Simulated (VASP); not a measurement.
These are PBE GGA, VASP's PBE PAW potentials (set 64) (plane waves; VASP) values and carry that method's errors.

VASP input:

**KPOINTS**
```
kpoints
0
gamma
1 1 1
```

**POSCAR**
```
LiZn35O36
1
    4.9323206900    -8.5430313936     0.0000000000
    4.9323206900     8.5430313936     0.0000000000
    0.0000000000     0.0000000000    10.5847753959
Zn O Li
35 36 1
Direct
  0.2222220000   0.1111110000   0.2500000000
  0.1111110000   0.2222220000   0.0000000000
  0.2222220000   0.1111110000   0.7500000000
  0.1111110000   0.2222220000   0.5000000000
  0.2222220000   0.4444440000   0.2500000000
  0.1111110000   0.5555560000   0.0000000000
  0.2222220000   0.4444440000   0.7500000000
  0.1111110000   0.5555560000   0.5000000000
  0.2222220000   0.7777780000   0.2500000000
  0.1111110000   0.8888890000   0.0000000000
  0.2222220000   0.7777780000   0.7500000000
  0.1111110000   0.8888890000   0.5000000000
  0.5555560000   0.1111110000   0.2500000000
  0.4444440000   0.2222220000   0.0000000000
  0.5555560000   0.1111110000   0.7500000000
  0.4444440000   0.2222220000   0.5000000000
  0.5555560000   0.4444440000   0.2500000000
  0.4444440000   0.5555560000   0.0000000000
  0.5555560000   0.4444440000   0.7500000000
  0.5555560000   0.7777780000   0.2500000000
  0.4444440000   0.8888890000   0.0000000000
  0.5555560000   0.7777780000   0.7500000000
  0.4444440000   0.8888890000   0.5000000000
  0.8888890000   0.1111110000   0.2500000000
  0.7777780000   0.2222220000   0.0000000000
  0.8888890000   0.1111110000   0.7500000000
  0.7777780000   0.2222220000   0.5000000000
  0.8888890000   0.4444440000   0.2500000000
  0.7777780000   0.5555560000   0.0000000000
  0.8888890000   0.4444440000   0.7500000000
  0.7777780000   0.5555560000   0.5000000000
  0.8888890000   0.7777780000   0.2500000000
  0.7777780000   0.8888890000   0.0000000000
  0.8888890000   0.7777780000   0.7500000000
  0.7777780000   0.8888890000   0.5000000000
  0.2222220000   0.1111110000   0.4410000000
  0.1111110000   0.2222220000   0.1910000000
  0.2222220000   0.1111110000   0.9410000000
  0.1111110000   0.2222220000   0.6910000000
  0.2230370000   0.4445880000   0.4365480000
  0.1111110000   0.5555560000   0.1910000000
  0.2222220000   0.4444440000   0.9410000000
  0.1111110000   0.5555560000   0.6910000000
  0.2222220000   0.7777780000   0.4410000000
  0.1111110000   0.8888890000   0.1910000000
  0.2222220000   0.7777780000   0.9410000000
  0.1111110000   0.8888890000   0.6910000000
  0.5555560000   0.1111110000   0.4410000000
  0.4444440000   0.2222220000   0.1910000000
  0.5555560000   0.1111110000   0.9410000000
  0.4444440000   0.2222220000   0.6910000000
  0.5520270000   0.4441260000   0.4382520000
  0.4444440000   0.5555560000   0.1910000000
  0.5555560000   0.4444440000   0.9410000000
  0.4470010000   0.5578400000   0.6929260000
  0.5553270000   0.7725700000   0.4416310000
  0.4444440000   0.8888890000   0.1910000000
  0.5555560000   0.7777780000   0.9410000000
  0.4444440000   0.8888890000   0.6910000000
  0.8888890000   0.1111110000   0.4410000000
  0.7777780000   0.2222220000   0.1910000000
  0.8888890000   0.1111110000   0.9410000000
  0.7777780000   0.2222220000   0.6910000000
  0.8888890000   0.4444440000   0.4410000000
  0.7777780000   0.5555560000   0.1910000000
  0.8888890000   0.4444440000   0.9410000000
  0.7777780000   0.5555560000   0.6910000000
  0.8888890000   0.7777780000   0.4410000000
  0.7777780000   0.8888890000   0.1910000000
  0.8888890000   0.7777780000   0.9410000000
  0.7777780000   0.8888890000   0.6910000000
  0.4398020000   0.5552580000   0.4992950000
```

**INCAR**
```
# general
SYSTEM  = LiZn35O36
PREC    = Normal
ENCUT   = 400   # plane-wave cut-off (eV)
LREAL   = Auto   # projection in real space or not
LASPH   = .TRUE.   # aspherical one-centre terms
ISYM    = 0

# electronic loop
EDIFF   = 1E-5   # SCF stop (eV)
NELM    = 100
NELMIN  = 4
ALGO    = Fast   # Davidson, then RMM-DIIS
LMAXMIX = 4

# smearing
ISMEAR  = 0
SIGMA   = 0.05

# functional
GGA     = PE   # PBE

# spin
ISPIN   = 2   # spin-polarised
MAGMOM  = 72*0.0139
NUPDOWN = 1

# ions
IBRION  = 2   # conjugate gradients
NSW     = 60
ISIF    = 2
EDIFFG  = -0.03

# output
LWAVE   = .FALSE.
LCHARG  = .FALSE.
LORBIT  = 10
```

POTCAR, in this order: Zn O Li (PBE.64 set). Program: vasp_gam.

Output

### OSZICAR
```
       N       E                     dE             d eps       ncg     rms          rms(c)
DAV:   1     0.106374411096E+05    0.10637E+05   -0.24558E+05  1532   0.230E+03
DAV:   2     0.236411245647E+04   -0.82733E+04   -0.79039E+04  1532   0.665E+02
DAV:   3    -0.368711404477E+02   -0.24010E+04   -0.22323E+04  1586   0.282E+02
DAV:   4    -0.368092855077E+03   -0.33122E+03   -0.32415E+03  1688   0.114E+02
DAV:   5    -0.380123929843E+03   -0.12031E+02   -0.11937E+02  1712   0.214E+01    0.598E+01
RMM:   6    -0.320029884941E+03    0.60094E+02   -0.21902E+02  1532   0.223E+01    0.448E+01
RMM:   7    -0.320867905867E+03   -0.83802E+00   -0.33367E+01  1532   0.128E+01    0.179E+01
RMM:   8    -0.320342225389E+03    0.52568E+00   -0.54504E+00  1532   0.437E+00    0.122E+01
RMM:   9    -0.320331246392E+03    0.10979E-01   -0.21480E+00  1532   0.362E+00    0.172E+00
RMM:  10    -0.320313317466E+03    0.17929E-01   -0.58174E-01  1566   0.108E+00    0.964E-01
RMM:  11    -0.320324011764E+03   -0.10694E-01   -0.16732E-01  1589   0.584E-01    0.375E-01
RMM:  12    -0.320327868275E+03   -0.38565E-02   -0.22473E-02  1625   0.254E-01    0.390E-01
RMM:  13    -0.320330117390E+03   -0.22491E-02   -0.77954E-03  1590   0.155E-01    0.204E-01
RMM:  14    -0.320329517854E+03    0.59954E-03   -0.49564E-03  1554   0.914E-02    0.924E-02
RMM:  15    -0.320329613248E+03   -0.95394E-04   -0.91135E-04  1592   0.461E-02    0.214E-02
RMM:  16    -0.320329654777E+03   -0.41529E-04   -0.26406E-04  1387   0.186E-02    0.979E-03
RMM:  17    -0.320329667355E+03   -0.12577E-04   -0.42194E-05  1080   0.873E-03    0.714E-03
RMM:  18    -0.320329668658E+03   -0.13033E-05   -0.83635E-06   910   0.435E-03
   1 F= -.32032967E+03 E0= -.32031538E+03  d E =-.320330E+03  mag=     1.0000
       N       E                     dE             d eps       ncg     rms          rms(c)
DAV:   1    -0.320402581609E+03   -0.72914E-01   -0.94106E+01  1720   0.177E+01    0.168E+00
RMM:   2    -0.320547468881E+03   -0.14489E+00   -0.16598E+00  1532   0.264E+00    0.125E+00
RMM:   3    -0.320552339891E+03   -0.48710E-02   -0.19917E-01  1532   0.929E-01    0.646E-01
RMM:   4    -0.320549424068E+03    0.29158E-02   -0.32517E-02  1602   0.386E-01    0.448E-01
RMM:   5    -0.320548256148E+03    0.11679E-02   -0.97841E-03  1532   0.209E-01    0.160E-01
RMM:   6    -0.320548460383E+03   -0.20424E-03   -0.35175E-03  1535   0.907E-02    0.840E-02
RMM:   7    -0.320548486415E+03   -0.26031E-04   -0.58900E-04  1520   0.399E-02    0.473E-02
RMM:   8    -0.320548482416E+03    0.39987E-05   -0.19741E-04  1427   0.219E-02    0.211E-02
RMM:   9    -0.320548485648E+03   -0.32318E-05   -0.55164E-05  1106   0.119E-02
   2 F= -.32054849E+03 E0= -.32053417E+03  d E =-.218817E+00  mag=     1.0000
       N       E                     dE             d eps       ncg     rms          rms(c)
DAV:   1    -0.320549490894E+03   -0.10085E-02   -0.22771E+00  1712   0.278E+00    0.267E-01
RMM:   2    -0.320552934097E+03   -0.34432E-02   -0.40057E-02  1532   0.411E-01    0.204E-01
RMM:   3    -0.320553013874E+03   -0.79777E-04   -0.47061E-03  1532   0.141E-01    0.104E-01
RMM:   4    -0.320552927386E+03    0.86487E-04   -0.70016E-04  1585   0.531E-02    0.674E-02
RMM:   5    -0.320552903450E+03    0.23936E-04   -0.21560E-04  1460   0.294E-02    0.215E-02
RMM:   6    -0.320552908803E+03   -0.53526E-05   -0.62768E-05  1158   0.130E-02
   3 F= -.32055291E+03 E0= -.32053858E+03  d E =-.223240E+00  mag=     1.0000
       N       E                     dE             d eps       ncg     rms          rms(c)
DAV:   1    -0.320553817329E+03   -0.91388E-03   -0.49489E+00  1608   0.427E+00    0.452E-01
RMM:   2    -0.320565304852E+03   -0.11488E-01   -0.12441E-01  1532   0.738E-01    0.324E-01
RMM:   3    -0.320566047787E+03   -0.74294E-03   -0.15519E-02  1532   0.272E-01    0.160E-01
RMM:   4    -0.320565978630E+03    0.69157E-04   -0.17718E-03  1563   0.969E-02    0.118E-01
RMM:   5    -0.320565913312E+03    0.65317E-04   -0.47399E-04  1530   0.497E-02    0.497E-02
RMM:   6    -0.320565926601E+03   -0.13289E-04   -0.14624E-04  1429   0.221E-02    0.277E-02
RMM:   7    -0.320565924336E+03    0.22658E-05   -0.29825E-05  1022   0.971E-03
   4 F= -.32056592E+03 E0= -.32055151E+03  d E =-.130155E-01  mag=     1.0000
       N       E                     dE             d eps       ncg     rms          rms(c)
DAV:   1    -0.320564025556E+03    0.19010E-02   -0.16442E+00  1640   0.246E+00    0.259E-01
RMM:   2    -0.320567905112E+03   -0.38796E-02   -0.41849E-02  1532   0.428E-01    0.188E-01
RMM:   3    -0.320568156553E+03   -0.25144E-03   -0.52249E-03  1532   0.158E-01    0.943E-02
RMM:   4    -0.320568131506E+03    0.25048E-04   -0.59560E-04  1562   0.557E-02    0.695E-02
RMM:   5    -0.320568109108E+03    0.22398E-04   -0.16257E-04  1501   0.289E-02    0.294E-02
RMM:   6    -0.320568113970E+03   -0.48613E-05   -0.49612E-05  1167   0.127E-02
   5 F= -.32056811E+03 E0= -.32055364E+03  d E =-.152052E-01  mag=     1.0000
       N       E                     dE             d eps       ncg     rms          rms(c)
DAV:   1    -0.320568980210E+03   -0.87110E-03   -0.14994E+00  1592   0.227E+00    0.215E-01
RMM:   2    -0.320571731798E+03   -0.27516E-02   -0.30369E-02  1532   0.342E-01    0.123E-01
RMM:   3    -0.320571924717E+03   -0.19292E-03   -0.38733E-03  1532   0.127E-01    0.639E-02
RMM:   4    -0.320571910142E+03    0.14576E-04   -0.39960E-04  1532   0.440E-02    0.460E-02
RMM:   5    -0.320571894551E+03    0.15591E-04   -0.11454E-04  1432   0.235E-02    0.163E-02
RMM:   6    -0.320571897612E+03   -0.30611E-05   -0.32560E-05  1035   0.105E-02
   6 F= -.32057190E+03 E0= -.32055743E+03  d E =-.378364E-02  mag=     1.0000
       N       E                     dE             d eps       ncg     rms          rms(c)
DAV:   1    -0.320567618703E+03    0.42758E-02   -0.31555E+00  1592   0.330E+00    0.311E-01
RMM:   2    -0.320573435658E+03   -0.58170E-02   -0.64208E-02  1532   0.496E-01    0.180E-01
RMM:   3    -0.320573841921E+03   -0.40626E-03   -0.81650E-03  1532   0.184E-01    0.945E-02
RMM:   4    -0.320573809107E+03    0.32814E-04   -0.84783E-04  1543   0.641E-02    0.680E-02
RMM:   5    -0.320573775700E+03    0.33407E-04   -0.24519E-04  1513   0.342E-02    0.240E-02
RMM:   6    -0.320573782439E+03   -0.67392E-05   -0.71094E-05  1265   0.154E-02
   7 F= -.32057378E+03 E0= -.32055933E+03  d E =-.566847E-02  mag=     1.0000
       N       E                     dE             d eps       ncg     rms          rms(c)
DAV:   1    -0.320572642745E+03    0.11330E-02   -0.19247E+00  1592   0.255E+00    0.220E-01
RMM:   2    -0.320575710100E+03   -0.30674E-02   -0.34107E-02  1532   0.359E-01    0.126E-01
RMM:   3    -0.320575913680E+03   -0.20358E-03   -0.42377E-03  1532   0.131E-01    0.691E-02
RMM:   4    -0.320575896905E+03    0.16775E-04   -0.46662E-04  1540   0.462E-02    0.504E-02
RMM:   5    -0.320575877027E+03    0.19878E-04   -0.13890E-04  1439   0.250E-02    0.168E-02
RMM:   6    -0.320575880955E+03   -0.39279E-05   -0.42081E-05  1104   0.122E-02
   8 F= -.32057588E+03 E0= -.32056143E+03  d E =-.209852E-02  mag=     1.0000
```

### OUTCAR
```
------------------------ aborting loop because EDIFF is reached ----------------------------------------
  FORCE on cell =-STRESS in cart. coord.  units (eV):
  Direction    XX          YY          ZZ          XY          YZ          ZX
  --------------------------------------------------------------------------------------
  Total      -25.4777350    -24.9343543    -28.0387983     -0.0000582     -0.0006245      0.0104681
  in kB      -45.7610993    -44.7851216    -50.3610792     -0.0001045     -0.0011216      0.0188020
  external PRESSURE =     -46.9691001 kB  Pullay stress =       0.0000000 kB
  volume of cell :      892.02
      direct lattice vectors                 reciprocal lattice vectors
     4.932320690 -8.543031394  0.000000000     0.101372160 -0.058527234  0.000000000
     4.932320690  8.543031394  0.000000000     0.101372160  0.058527234  0.000000000
     0.000000000  0.000000000 10.584775396     0.000000000  0.000000000  0.094475316
  FREE ENERGIE OF THE ION-ELECTRON SYSTEM (eV)
  ---------------------------------------------------
  free  energy   TOTEN  =      -320.5758809554 eV

  energy  without entropy=     -320.5469885672  energy(sigma->0) =     -320.56143476

 total charge

# of ion       s       p       d       tot
------------------------------------------
    1        0.441   0.455   9.888  10.784
    2        0.442   0.456   9.888  10.786
    3        0.442   0.457   9.888  10.786
    4        0.445   0.460   9.885  10.789
    5        0.443   0.456   9.885  10.784
    6        0.442   0.455   9.888  10.785
    7        0.444   0.460   9.886  10.790
    8        0.445   0.460   9.885  10.790
    9        0.442   0.456   9.888  10.785
   10        0.441   0.454   9.888  10.784
   11        0.442   0.457   9.888  10.786
   12        0.442   0.457   9.887  10.787
   13        0.441   0.454   9.887  10.781
   14        0.442   0.455   9.888  10.785
   15        0.441   0.456   9.888  10.785
   16        0.445   0.460   9.885  10.790
   17        0.443   0.456   9.885  10.785
   18        0.440   0.454   9.888  10.782
   19        0.444   0.459   9.886  10.789
   20        0.444   0.456   9.886  10.786
   21        0.442   0.455   9.888  10.785
   22        0.444   0.459   9.886  10.789
   23        0.445   0.460   9.885  10.791
   24        0.441   0.454   9.887  10.781
   25        0.441   0.454   9.888  10.783
   26        0.441   0.456   9.888  10.786
   27        0.441   0.454   9.885  10.780
   28        0.441   0.454   9.887  10.781
   29        0.442   0.455   9.888  10.785
   30        0.442   0.457   9.888  10.787
   31        0.445   0.460   9.885  10.790
   32        0.442   0.456   9.888  10.785
   33        0.442   0.455   9.888  10.785
   34        0.442   0.456   9.888  10.785
   35        0.445   0.460   9.885  10.791
   36        1.572   3.455   0.000   5.026
   37        1.572   3.455   0.000   5.027
   38        1.571   3.457   0.000   5.029
   39        1.571   3.457   0.000   5.028
   40        1.573   3.458   0.000   5.031
   41        1.572   3.455   0.000   5.027
   42        1.572   3.456   0.000   5.028
   43        1.571   3.457   0.000   5.028
   44        1.572   3.455   0.000   5.027
   45        1.572   3.456   0.000   5.028
   46        1.571   3.457   0.000   5.029
   47        1.572   3.456   0.000   5.028
   48        1.573   3.451   0.000   5.024
   49        1.572   3.455   0.000   5.027
   50        1.571   3.457   0.000   5.029
   51        1.571   3.457   0.000   5.028
   52        1.573   3.458   0.000   5.031
   53        1.571   3.456   0.000   5.027
   54        1.572   3.457   0.000   5.028
   55        1.571   3.463   0.000   5.034
   56        1.573   3.458   0.000   5.031
   57        1.572   3.455   0.000   5.027
   58        1.572   3.457   0.000   5.029
   59        1.571   3.457   0.000   5.029
   60        1.573   3.451   0.000   5.024
   61        1.571   3.456   0.000   5.027
   62        1.571   3.457   0.000   5.029
   63        1.571   3.457   0.000   5.028
   64        1.573   3.451   0.000   5.024
   65        1.572   3.455   0.000   5.027
   66        1.571   3.457   0.000   5.029
   67        1.571   3.457   0.000   5.028
   68        1.572   3.455   0.000   5.027
   69        1.572   3.455   0.000   5.027
   70        1.571   3.457   0.000   5.029
   71        1.571   3.457   0.000   5.028
   72        0.096   0.198   0.000   0.294
--------------------------------------------------
tot         72.165 140.597 346.042 558.804

 magnetization (x)

# of ion       s       p       d       tot
------------------------------------------
    1       -0.001  -0.000   0.006   0.005
    2       -0.001  -0.000   0.005   0.004
    3       -0.001  -0.000   0.007   0.006
    4       -0.001  -0.000   0.011   0.009
    5       -0.001  -0.001   0.008   0.006
    6       -0.001  -0.000   0.005   0.004
    7       -0.001   0.000   0.009   0.008
    8       -0.001  -0.000   0.011   0.009
    9       -0.001  -0.000   0.006   0.005
...
```
(Selected blocks of OUTCAR.)

### CONTCAR
```
LiZn35O36
   1.00000000000000
     4.9323206900000001   -8.5430313935999997    0.0000000000000000
     4.9323206900000001    8.5430313935999997    0.0000000000000000
     0.0000000000000000    0.0000000000000000   10.5847753958999995
  Zn              O               Li
    35    36     1
Direct
     0.2224778005955819    0.1116413532770998    0.2510559589040896
     0.1114045761009584    0.2227755709603212    0.0006750052029826
     0.2226582059333911    0.1119724155940868    0.7499691544122449
     0.1135509029621217    0.2263699263722559    0.4995757266235855
     0.2239801025191679    0.4453106615112482    0.2544322857507064
     0.1113786358632888    0.5552905016946297    0.0006503081767320
     0.2263084886703402    0.4465182664749600    0.7481986868264978
     0.1133580283423322    0.5537752000780998    0.4995818051451633
     0.2225701366531821    0.7775053494281641    0.2510445871905159
     0.1111163435655297    0.8888756612578547    0.0009152194915588
     0.2227645877945627    0.7773940780184341    0.7499786203015099
     0.1111069691980080    0.8886967536742426    0.5008990164733176
     0.5550249122922294    0.1107905278378942    0.2515250320042530
     0.4447807384968021    0.2228662249311523    0.0007610717615413
     0.5551562089899778    0.1109487173964901    0.7501609226402678
     0.4460008449752801    0.2264069269404886    0.4996723113476747
     0.5544419894862421    0.4453637073326618    0.2547530950698224
     0.4446046897761251    0.5557232047601574    0.9991672188685129
     0.5534881382758022    0.4466425765222366    0.7480356382712301
     0.5546034459787778    0.7756192250655137    0.2550002918161283
     0.4447744489874471    0.8885490064624194    0.0010377399607673
     0.5536416676095482    0.7737250908734434    0.7481193903713039
     0.4460946515324000    0.8859874667197905    0.4998105530155063
     0.8891132723162819    0.1108072088341051    0.2515234746498184
     0.7777740059310759    0.2222443587645647    0.0009033836822635
     0.8893047667224777    0.1111402990036568    0.7501598124697415
     0.7777316716647087    0.2221752488411135    0.4997893800223677
     0.8891006418030556    0.4449999314405996    0.2515120708323034
     0.7771342642826370    0.5552304710347178    0.0008544492336099
     0.8891418382534924    0.4449259865356538    0.7500230923565763
     0.7726191266146049    0.5537782047715056    0.4995857807670742
     0.8883175945639953    0.7774790539568639    0.2510646592210981
     0.7771725557901671    0.8885763391499047    0.0009892684305156
     0.8880630812445719    0.7772735917450629    0.7500247518095213
     0.7731912648633257    0.8857119543742658    0.4998709464979137
     0.2219038376013877    0.1105583242242334    0.4407446843912966
     0.1110744871685522    0.2221304805918750    0.1900070677645330
     0.2221567619995566    0.1109212698440842    0.9399097573771612
     0.1109976499052572    0.2222030992468366    0.6901964047801321
     0.2207892013116632    0.4438128228824625    0.4400800468169533
     0.1110715261843923    0.5556579879935353    0.1900245341353097
     0.2215989017130382    0.4441136702266577    0.9395160364719335
     0.1108783448477308    0.5554786138531604    0.6901967692956805
     0.2221150230003351    0.7778637623845928    0.4407249775450104
     0.1110928851901691    0.8888239629999207    0.1906951550979519
     0.2222517645887103    0.7779148895748205    0.9399472721704311
     0.1111732329665371    0.8888964487029875    0.6906872634918120
     0.5547687373235336    0.1105844679949999    0.4410364127176980
     0.4444395340744512    0.2222603888836467    0.1901541466553326
     0.5555728845376052    0.1110485448045399    0.9401094657988202
     0.4445312672878498    0.2221253112479850    0.6902454527326303
     0.5550947947613540    0.4438748075743407    0.4403893093027750
     0.4444309359570024    0.5556262176297948    0.1882765547956267
     0.5559091062182828    0.4441321968919181    0.9393768485757017
     0.4443422531949183    0.5556081820091681    0.6909228032673633
     0.5558617562226079    0.7782466182730947    0.4405798310935425
     0.4445357601370282    0.8886949983467665    0.1903496483745087
     0.5559984389464029    0.7785747383641474    0.9394330982126635
     0.4445816268528375    0.8891753546907756    0.6902646941819526
     0.8888999340808816    0.1104073661182928    0.4410379436105367
     0.7777624311600901    0.2222480766218516    0.1906714881677417
     0.8888534844067348    0.1110838953190071    0.9400840104978592
     0.7778304647045282    0.2223212408556974    0.6900999562278634
     0.8887552698653335    0.4451377836833010    0.4410403903967078
     0.7775757627528322    0.5555426382304463    0.1901946657029931
     0.8888425278443172    0.4444038348788180    0.9399545645380391
     0.7778890079240426    0.5554222503740249    0.6901304505726713
     0.8891987210849313    0.7777815180949074    0.4407363185461884
     0.7775772274092825    0.8887146766588576    0.1903062208152662
     0.8890455708761397    0.7778559629094143    0.9400180244459067
     0.7781043125883956    0.8892773873443021    0.6903616597039662
     0.4435159746617933    0.5549891480390824    0.5008273621288021
```

At this cut-off the stress carries a Pulay error, which pulls relaxed volumes low. The supercell is sampled at Γ alone, which is coarse: total energies, pressure and levels can be off, energies of defects by several tenths of an eV.

The cell is a supercell with a defect, built from ZnO (wurtzite): neutral Li_Zn. The hole that Li leaves is spread over the oxygens of the whole cell here (no site moment above 0.034 μB), which is PBE's delocalisation error: in experiment the hole sits on one oxygen next to Li, with a stronger distortion around it.
